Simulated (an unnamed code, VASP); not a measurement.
## Cross-check of Al27CuN27 (start site: Cu_i (void)) between VASP and the unnamed code

Wanted: the spread between two codes on one cell, functional and k mesh. The cell is taken from a series of runs on this material, whose earlier steps may have relaxed, scaled, displaced or heated it; both programs get it as it stands.

Method: plane waves, with VASP 6.6.1 beside it; r2SCAN, in the unnamed code.

### 1. Starting point

The cell holds 55 atoms: 27 Al, 27 N and 1 Cu. Its edges and angles: a = 9.269 Å, b = 9.269 Å, c = 9.269 Å, α = 60.0°, β = 60.0°, γ = 60.0°. It derives from AlN (AlN (F-43m)). Nearest the centre at fractional (0.167, 0.833, 0.833): Cu55 at 0.03 Å, N45 at 1.92 Å, N34 at 1.93 Å, N36 at 1.93 Å, N30 at 1.93 Å, Al18 at 2.33 Å, Al1 at 2.34 Å, Al7 at 2.34 Å. The cell carries charge +2.

As a file:

```xyz
55
Lattice="0.0000 6.5542 6.5542 6.5542 0.0000 6.5542 6.5542 6.5542 0.0000" Properties=species:S:1:pos:R:3 pbc="T T T"
Al    0.1546    6.5537    6.5587
Al    2.1879    8.7309    6.5496
Al    4.3653   10.7614    6.5517
Al    8.7422   13.0992    8.7355
Al    4.3712    8.7294    8.7340
Al    6.5701   10.8985    8.7689
Al    4.3653    6.5468   10.7658
Al    6.5699    8.7633   10.9032
Al    8.7227   10.8965   10.9012
Al    0.0128    2.1877    2.1926
Al    2.1808    4.3546    2.1899
Al    4.3723    6.5542    2.3572
Al    2.1810    2.1849    4.3593
Al    4.3762    4.3667    4.3718
Al    6.5582    6.5424    4.3726
Al    4.3722    2.3513    6.5593
Al    6.5581    4.3675    6.5471
Al    8.5897    6.5456    6.5507
Al    0.0069    4.3574    4.3620
Al    2.1898    6.5515    4.3772
Al    4.3709    8.7308    4.3746
Al    2.1900    4.3723    6.5562
Al    4.3721    6.5486    6.5534
Al    6.5513    8.7265    6.5544
Al    4.3709    4.3697    8.7354
Al    6.5514    6.5495    8.7313
Al    8.7197    8.7666    8.7721
N     1.1130    1.1037    1.1082
N     3.2654    3.2552    1.1068
N     5.4822    5.4248    1.1040
N     3.2653    1.1023    3.2595
N     5.4609    3.2728    3.2775
N     7.6517    5.4581    3.2777
N     5.4816    1.0987    5.4280
N     7.6516    3.2730    5.4625
N     9.8361    5.4260    5.4292
N     1.0973    3.2762    3.2811
N     3.2687    5.4448    3.2972
N     5.4856    7.6574    3.2993
N     3.2688    3.2921    5.4498
N     5.4690    5.4574    5.4623
N     7.6391    7.6534    5.4508
N     5.4855    3.2942    7.6620
N     7.6390    5.4458    7.6582
N     9.8291    7.6641    7.6689
N     1.1120    5.4476    5.4523
N     3.2812    7.6449    5.4624
N     5.4809    9.8092    5.4508
N     3.2812    5.4576    7.6496
N     5.4680    7.6444    7.6491
N     7.6526    9.8269    7.6415
N     5.4810    5.4458    9.8135
N     7.6525    7.6368    9.8316
N     9.8438    9.8266    9.8313
Cu   10.9247    6.5693    6.5751
```

### 2. The unnamed code: single point, r2SCAN

The unnamed code runs on its PAW soft_1 files.

With cell and atoms fixed, the geometry can't cause a difference; cores, projectors, grids and the points listed under the comparison can.

Contents of input.yaml:

```yaml
crystal:
  checkpoint: "../qp2_M1.relax.run"
  host: checkpoint
total_charge: 2
basis:
  ecutwfc: 500
  xc_grid: 2
hamiltonian:
  xc: r2scan
  pseudopotentials: { kind: paw, paw: { folder: soft_1 } }
kpoints:
  mp_grid: { grid: [2, 2, 2], shift: [0.5, 0.5, 0.5] }
magnetization:
  spin_polarized: true
  initial_magnetization: 1
  spin_locking: { lock_magnetization: hard }
scf:
  occupations: { method: fermi_dirac, width: 0.01 }
  max_iter: 80
output:
  forces: true
  eigenvalues: true
  charged_corrections:
    epsilon: 4.64
    static_epsilon: 8.51
    defect_position: [0.166667, 0.833333, 0.833333]
  eigenstates: { localisation: true }
  populations: true
  efg: {}
  band_densities: [{ bands: [v1, v1] }, { bands: [c1, c1] }]
  write_density: true
  write_potential: true
  volumetric_format: npy
  elf: true
checkpoint:
  read: "../qp2_M1.relax.run"
  write: "../qp2_M1.point.run"
  compress: false
  write_wavefunctions: false
  write_every: 100000
```

Started as:

```console
dft run input.yaml --threads 4 --pin off --max-ram 7536MiB --backend cpu --events-out ev --progress --plain --runs-dir out
```

Numbers of over 12 decimals in the logs are rounded to 6 here.

The program printed:

```text
Warning: This run holds its total moment fixed (magnetization.spin_locking.lock_magnetization: hard) and mixes its density by anderson or broyden (scf.mixing.algorithm, typed or taken by auto). Slabs with a fixed moment have converged under broyden above another state at the same moment, at the default mixing steps and at smaller ones, and under scf.lower_state_search: standard, light or off a state that such a mixer [...]
crystal.checkpoint: the structure is that of <dir>, a `relax` run, at its step 8: its result, under r2scan at a charge of 2 e; 55 atoms read, 0 with a starting moment; crystal.structure_sha256 for this input is
Engine: dft, aarch64-unknown-linux-gnu
Pseudopotentials: kind: paw
Pseudopotential: Al, paw, valence charge 3, recommended cutoff 500 eV (meta_gga), soft_1/Al.paw
Pseudopotential: N, paw, valence charge 5, recommended cutoff 500 eV (meta_gga), soft_1/N.paw
Pseudopotential: Cu, paw, valence charge 19, recommended cutoff 500 eV (meta_gga), soft_1/Cu.paw
Functional definition: r2SCAN
  parameter k0 = 0.174
  parameter k1 = 0.065
  parameter a1 = 4.9479
  exchange = r2scan_x(k0 = k0, k1 = k1, a1 = a1)
  correlation = r2scan_c
Crystal: 55 atoms, lattice volume = 563.102 Å³
Basis set: ecut = 500 eV, 14331 PW (Γ), exchange–correlation on 144×144×144 points (8 copies of the dense FFT grid, shifted against one another)
Bands: 172, of which v1, the nominal top of the filled ones, is band 117 counted from 1 (116 counted from 0)
Symmetry: 1 space group operations
Space group: P1 (ITA 1), of the structure as read, at distance tolerance 8.3e-5 Å
Magnetic group: BNS 1.1 (UNI 1), of the structure as read, at distance tolerance 8.3e-5 Å
k-points: 4 of 8 (time reversal used)
Non-local potential: Al, projectors of the file, l = 0: 2, l = 1: 2, l = 2: 1
Non-local potential: N, projectors of the file, l = 0: 2, l = 1: 2, l = 2: 1
Non-local potential: Cu, projectors of the file, l = 0: 3, l = 1: 2, l = 2: 3, l = 3: 1
PAW form: soft (Blöchl's): semilocal exchange-correlation on the pseudo side does not see the compensation charge
PAW frozen core: Al, regenerated for the run's functional (the file was generated under x = pbe(κ = 0.804, μ = 0.219515), c = pbe(β = 0.066725))
PAW frozen core: N, regenerated for the run's functional (the file was generated under x = pbe(κ = 0.804, μ = 0.219515), c = pbe(β = 0.066725))
PAW frozen core: Cu, regenerated for the run's functional (the file was generated under x = pbe(κ = 0.804, μ = 0.219515), c = pbe(β = 0.066725))
PAW one-centre angular grid: Al, 302 points (default); XC on 160 Gauss nodes
PAW one-centre angular grid: N, 302 points (default); XC on 160 Gauss nodes
PAW one-centre angular grid: Cu, 590 points (default); XC on 160 Gauss nodes
Initial density: read from a saved state, or passed on in memory by an earlier SCF of this step, an earlier step, the calling program or the single point that the run made first
Stability of the state it starts from, as read at its close in the collinear treatment: not read, because the mixer in use, unlike msr1, does not test its closes by its own steps (another_mixer); its run was given moments
Starting moments: Σ|m| = 1 μB on 55 of 55 sites; this step starts from the density that it was given
Initial wavefunctions: pseudopotential atomic-orbital guess — the wavefunctions supplied were not used: k-point sampling differs
Functional: x = r2scan, c = r2scan; τ floored in thin density (d = 2e-4 eV/Å³)
iter 1 solved again at ethr=4.26e-5 eV; its pass at ethr=3.10e-3 eV (dr2=9.94e-2 eV) is discarded
SCF iter   1: F=—  HF=-31711.399525 eV  |F-HF|=—  |Δ(HF+E_count)|=         —  Δρ=3.72e-3 (↑1.81e-3 ↓3.72e-3)  dr2=9.93e-2  dr2_τ=1.94e-3  dr2_m=1.30e-2  M=1.000 μB ∫|m|=1.141 μB  β_m=1.20  ethr=4.26e-5  ⟨swp⟩=11.5  Hψ=9192  notcnv=0  defer=4
preconditioner: auto → Resta (q_TF=auto, 2.355 Å⁻¹)  ε∞=3.8  [insulator: Δε(μ)=0.050 eV  Ē_g=14.010 eV  σ=0.010 eV  W_gap=0.85  n_scr=136 (ndim 8)  ℏωp=23.5 eV  f_vac=0.000  D(μ)=3.58/eV (n_scr^D=14)  ε∞_Penn≈3.8]
spin=Collinear: Resta preconditioning applied to the charge; magnetization (m = ρ↑ − ρ↓) channel mixes plain (no charge-response kernel on spin).
SCF iter   2: F=—  HF=-31711.389366 eV  |F-HF|=—  |Δ(HF+E_count)|=   1.02e-2  Δρ=1.69e-3 (↑1.60e-3 ↓1.69e-3)  dr2=3.15e-2  dr2_τ=2.44e-4  dr2_m=7.25e-4  M=1.000 μB ∫|m|=1.139 μB  β_m=1.20  ethr=4.26e-5  ⟨swp⟩=2.0  Hψ=2589  notcnv=0  defer=345  κ⁻¹=1.0e0(r=1)
[...]
--- Band table (eV; the first three rows and the last of 8) ---
  k-point 0 ↑: bands = [... 113 lower, 6.9412, 6.9873, 7.1464, 7.1712, 12.0866, 12.1878, 12.1891, 12.2532, ... 51 higher]
  k-point 1 ↑: bands = [... 113 lower, 6.8591, 6.8978, 7.1113, 7.1229, 11.4424, 12.4048, 12.4179, 12.9283, ... 51 higher]
  k-point 2 ↑: bands = [... 113 lower, 6.8592, 6.8973, 7.1103, 7.1228, 11.4420, 12.4047, 12.4187, 12.9286, ... 51 higher]
  k-point 3 ↓: bands = [... 113 lower, 7.0009, 7.1394, 7.2469, 7.3530, 11.4536, 12.4283, 12.4475, 13.0108, ... 51 higher]
--- Löwdin populations: 55 sites ---
  site symbol       q [e]    m [muB]
     0     Al      1.9288    -0.0080
     1      N      6.0406     0.0039
     2     Al      1.8626    -0.0008
     3      N      6.0410     0.0051
     4     Al      1.9237    -0.0080
     5      N      5.9740     0.1412
     6     Al      1.8626    -0.0008
     7      N      6.0410     0.0051
     8     Al      1.8612    -0.0012
     9      N      6.0261     0.0224
    10     Al      1.8693    -0.0038
    11      N      6.0277     0.0106
    12     Al      1.9233    -0.0079
    13      N      5.9743     0.1408
    14     Al      1.8693    -0.0038
    15      N      6.0276     0.0106
    16     Al      1.8697    -0.0035
    17      N      5.9923     0.1004
    18     Al      1.8454    -0.0005
    19      N      6.0366     0.0061
    20     Al      1.8458    -0.0007
    21      N      6.0376     0.0117
    22     Al      1.9259    -0.0066
    23      N      6.0396     0.0064
[...]
47      N      6.0119     0.0506
    48     Al      1.8631    -0.0012
    49      N      6.0387     0.0107
    50     Al      1.8625    -0.0024
    51      N      6.0122     0.0503
    52     Al      1.8698    -0.0033
    53      N      6.0274     0.0137
    54     Cu     17.9007     0.2522
  spilling = 0.007735 (of n_electrons = 233.000000)
--- Band densities, each state counted as filled ---
  window                                       electrons  max residual (eV)  cut levels
  bands: [v1, v1]                    1.000000 + 1.000000             3.3e-4           0
  bands: [c1, c1]                    1.000000 + 1.000000             2.2e-4           0
```

Wall time 2.3 min (4 threads of Arm Neoverse V1, shared host); peak memory 3.1 GiB.

### 3. VASP: single point, r2SCAN

The same cell, functional, mesh and smearing now go to VASP, with its own data sets.

Lines of VASP's logs that name or quote its potential files are left out.

Contents of INCAR:

```
SYSTEM = Al27CuN27
PREC = Accurate
ENCUT = 580
EDIFF = 1E-06
NELM = 200
ISMEAR = -1
SIGMA = 0.01
LREAL = Auto
ALGO = Normal
METAGGA = R2SCAN
LASPH = .TRUE.
NELECT = 225
NBANDS = 152
ISPIN = 2
MAGMOM = -0 0 -0 0 -0 0 -0 0 0 -0 -0 0 -0 -0 0 0 0 -0 -0 -0 -0 -0 0 -0 -0 -0 0 0 0 0.1 0 0.02 0.01 0.1 0.01 0.07 0 0.01 0 0.01 0 0.01 0 0.01 0.11 0.01 0 0.01 0 0 0.04 0.01 0.04 0.01 0.29
LMAXMIX = 4
LORBIT = 11
LWAVE = .FALSE.
LCHARG = .FALSE.
ISIF = 2
ISYM = 0
NUPDOWN = 1
GGA_COMPAT = .FALSE.
LMIXTAU = .TRUE.
KPAR = 4
```

Contents of POSCAR:

```
Al27CuN27
1.0
    0.0000000000      6.5541898631      6.5541898631
    6.5541898631      0.0000000000      6.5541898631
    6.5541898631      6.5541898631      0.0000000000
Al N Cu
27 27 1
Direct
    0.9885163264      0.0121676579      0.0114126987
    0.9987974100      0.0005037575      0.3333151152
    0.9877488757      0.0118750942      0.6541624495
    0.9987819218      0.3340237947      0.9998155523
    0.9987640947      0.3338195458      0.3331118442
    0.9991577035      0.3387570519      0.6636643593
    0.9877097336      0.6548754812      0.0111640283
    0.9991047245      0.6644476797      0.3379419439
    0.9974564674      0.6657830183      0.6650686150
    0.3331847075      0.0013459319      0.0006076316
    0.3328898807      0.0012347595      0.3315033935
    0.3462780170      0.0133708759      0.6537258384
    0.3328604703      0.3322536836      0.0005048015
    0.3327832008      0.3342400128      0.3334551381
    0.3323618987      0.3347810568      0.6658338644
    0.3462257712      0.6545539596      0.0125246941
    0.3323443254      0.6665799812      0.3340219217
    0.3437966619      0.6556704972      0.6548937414
    0.6646526644      0.0008731472      0.0001784338
    0.6666665195      0.0011782463      0.3329269111
    0.6663382611      0.0011202170      0.6657602188
    0.6666331556      0.3336729102      0.0004689428
    0.6659819206      0.3339025410      0.3331657412
    0.6659480559      0.3340777270      0.6654848567
    0.6663076349      0.6664895082      0.0003976897
    0.6659499133      0.6662259525      0.3333419102
    0.6727816463      0.6656163258      0.6647789407
    0.0838234556      0.0852548928      0.0845672755
    0.0836623356      0.0852135128      0.4129976002
    0.0798439478      0.0885944260      0.7478423997
    0.0836459620      0.4136705140      0.0845340284
    0.0831116890      0.4169464665      0.4162404259
    0.0827034851      0.4173834754      0.7500638930
    0.0797321493      0.7484393952      0.0879075546
    0.0826886537      0.7507541605      0.4166839748
    0.0777528342      0.7506058219      0.7501215490
    0.4165365600      0.0840801363      0.0833341384
    0.4175444938      0.0855241277      0.4131889879
    0.4173757163      0.0860158065      0.7509432727
    0.4175247803      0.4139682679      0.0847644460
    0.4158183773      0.4175853549      0.4168448283
    0.4169167153      0.4147375533      0.7507975806
    0.4173397452      0.7516847022      0.0852653641
    0.4169047323      0.7515402161      0.4139810306
    0.4198754910      0.7502005861      0.7494709120
    0.7466894659      0.0851974090      0.0844726770
    0.7496011426      0.0838133244      0.4168156642
    0.7460171231      0.0856278830      0.7506086580
    0.7495931699      0.4175397261      0.0830883187
    0.7495631393      0.4174976680      0.4167765277
    0.7488172337      0.4170740203      0.7505104864
    0.7459619854      0.7513298675      0.0849232162
    0.7488177931      0.7512257987      0.4163555124
    0.7486922047      0.7513148951      0.7505917694
    0.1693295393      0.8338566700      0.8329764890
```

Contents of KPOINTS:

```
Points of the shifted mesh
8
Reciprocal
 0.2500000000  0.2500000000  0.2500000000 1
 0.2500000000  0.2500000000  0.7500000000 1
 0.2500000000  0.7500000000  0.2500000000 1
 0.2500000000  0.7500000000  0.7500000000 1
 0.7500000000  0.2500000000  0.2500000000 1
 0.7500000000  0.2500000000  0.7500000000 1
 0.7500000000  0.7500000000  0.2500000000 1
 0.7500000000  0.7500000000  0.7500000000 1
```

Potentials, in the order of the species: Al, N and Cu (PBE family, release 64).

Started as:

```console
mpirun -np 8 vasp_std
```

The program printed:

```text
[banner, memory and clock lines left out]
running    8 mpi-ranks, on    1 nodes
[...]
|                                                                             |
|           W    W    AA    RRRRR   N    N  II  N    N   GGGG   !!!           |
|           W    W   A  A   R    R  NN   N  II  NN   N  G    G  !!!           |
|           W    W  A    A  R    R  N N  N  II  N N  N  G       !!!           |
|           W WW W  AAAAAA  RRRRR   N  N N  II  N  N N  G  GGG   !            |
|           WW  WW  A    A  R   R   N   NN  II  N   NN  G    G                |
|           W    W  A    A  R    R  N    N  II  N    N   GGGG   !!!           |
|                                                                             |
|     For optimal performance we recommend to set                             |
|       NCORE = 2 up to number-of-cores-per-socket                            |
|     NCORE specifies how many cores store one orbital (NPAR=cpu/NCORE).      |
|     This setting can greatly improve the performance of VASP for DFT.       |
[...]
DAV:   5    -0.658683100650E+03   -0.11533E+00   -0.11503E+00  5680   0.302E+00BRMIX: very serious problems
 the old and the new charge density differ
 old charge density:   227.00000 new  225.00000
BRMIX: very serious problems
 the old and the new charge density differ
 old charge density:   227.00000 new  225.00000
BRMIX: very serious problems
 the old and the new charge density differ
 old charge density:   227.00000 new  225.00000
BRMIX: very serious problems
 the old and the new charge density differ
 old charge density:   227.00000 new  225.00000
    0.499E+01
DAV:   6    -0.561506058891E+03    0.97177E+02   -0.30501E+02  6992   0.109E+02    0.279E+01
DAV:   7    -0.533970552064E+03    0.27536E+02   -0.84902E+01  7320   0.895E+01    0.159E+01
DAV:   8    -0.538422677180E+03   -0.44521E+01   -0.14441E+01  7520   0.279E+01    0.862E+00
DAV:   9    -0.538008455687E+03    0.41422E+00   -0.20809E+00  7728   0.144E+01    0.320E+00
[...]
DAV:  19    -0.538609371166E+03    0.14914E-05   -0.22709E-06  4336   0.135E-02    0.583E-03
DAV:  20    -0.538609375400E+03   -0.42334E-05   -0.38629E-06  5000   0.252E-02    0.223E-03
DAV:  21    -0.538609375012E+03    0.38761E-06   -0.65947E-07  2920   0.915E-03
   1 F= -.53860938E+03 E0= -.53860888E+03  d E =-.985656E-03  mag=     1.0000
```

Parts of OUTCAR (step 3):

```text
  FREE ENERGIE OF THE ION-ELECTRON SYSTEM (eV)
  ---------------------------------------------------
  free  energy   TOTEN  =      -538.6093750120 eV

  energy  without entropy=     -538.6083893558  energy(sigma->0) =     -538.60888218

 magnetization (x)
# of ion       s       p       d       tot
------------------------------------------
    1       -0.001  -0.001   0.000  -0.002
    2       -0.000  -0.000   0.000  -0.000
    3       -0.001  -0.001   0.000  -0.002
    4       -0.000  -0.000   0.000  -0.000
    5       -0.000  -0.000   0.000  -0.000
    6       -0.001   0.002   0.000   0.002
    7       -0.001  -0.001   0.000  -0.002
    8       -0.001   0.002   0.000   0.002
    9       -0.001  -0.000   0.000  -0.001
   10       -0.000  -0.000   0.000  -0.000
   11       -0.000  -0.000   0.000  -0.000
   12       -0.001   0.000   0.000  -0.001
   13       -0.000  -0.000   0.000  -0.000
[...]
--------------------------------------------------
tot          0.001   0.547   0.281   0.829
```

The magnetic state follows from one typed start and may not be the lowest. The cell is charged against a uniform background.

The run ends at a pressure of -1.76 GPa, with forces up to 0.41 eV/Å.

### 4. Side by side

Known differences besides the potentials themselves: VASP starts from the moments at which the unnamed code ended; VASP keeps PBE cores, the unnamed code makes them for the functional; the cutoff is 500 eV in the unnamed code and 580 eV in VASP (PREC = Accurate, projectors in real space); site moments are counted in spheres of each program's own size. Total energies have different zeros and are not compared.

Both answers:

```csv
quantity,unnamed code,VASP,difference
"total moment, fixed by the input (μB)",1.00,1.00,0.00
moment on Cu55 (μB),0.29,0.29,+0.01
moment on N45 (μB),0.11,0.10,+0.01
moment on N30 (μB),0.10,0.09,+0.01
moment on N34 (μB),0.10,0.09,+0.01
moment on N36 (μB),0.07,0.07,0.00
```

Forces on 9 of the 55 atoms, those with the largest forces and the largest differences (eV/Å; atoms numbered as in POSCAR):

```
atom        unnamed x, y, z           VASP x, y, z
 Al3    0.128, 0.049, 0.003   0.130, 0.075, -0.002
 Al6   0.187, 0.023, -0.068   0.176, 0.029, -0.074
 Al8   0.186, -0.050, 0.020   0.178, -0.055, 0.025
Al27  0.101, -0.052, -0.069  0.115, -0.064, -0.078
 N30   -0.067, 0.029, 0.009  -0.036, -0.001, 0.040
 N34   -0.070, 0.001, 0.055   -0.038, 0.033, 0.025
 N36   -0.197, 0.032, 0.049   -0.221, 0.009, 0.026
 N45   -0.326, 0.079, 0.086   -0.367, 0.119, 0.126
Cu55  0.122, -0.077, -0.089  0.119, -0.093, -0.106
```

The forces differ by 11 meV/Å r.m.s., which is 16.5 % of the r.m.s. force of 0.066 eV/Å (both taken over all components). The cell carries a charge of +2 e against a uniform background, so its pressure also hangs on how the neutralising background is counted, and in a defect's cell a gap may be the spacing between its levels.

### 5. Summary of results

```
r.m.s. force difference (single point, r2SCAN) : 11 meV/Å
```

The r.m.s. force difference is 11 meV/Å (single point, r2SCAN), within the 12 meV/Å picked in this series as the mark of a large difference. The data sets hold unlike numbers of valence electrons (233 in the unnamed code and 225 in VASP), so part of the differences may come from the potentials. How closely two codes agree says nothing of how well the functional describes the real material.

[Lines on the potential files, build, host, timing and source positions are cut from VASP's logs without a mark.]

[Logs are printed without paths, hosts, clocks, repeated set-up lines and the standing remarks that a program may print on its own settings, such as how far it seeks lower states.]

[Hosts, paths, dates, database ids (printed as entryN), source tags and the programs' standing remarks are cut or masked in the printed files.]

[VASP runs that did not converge can be left out without a line of their own.]
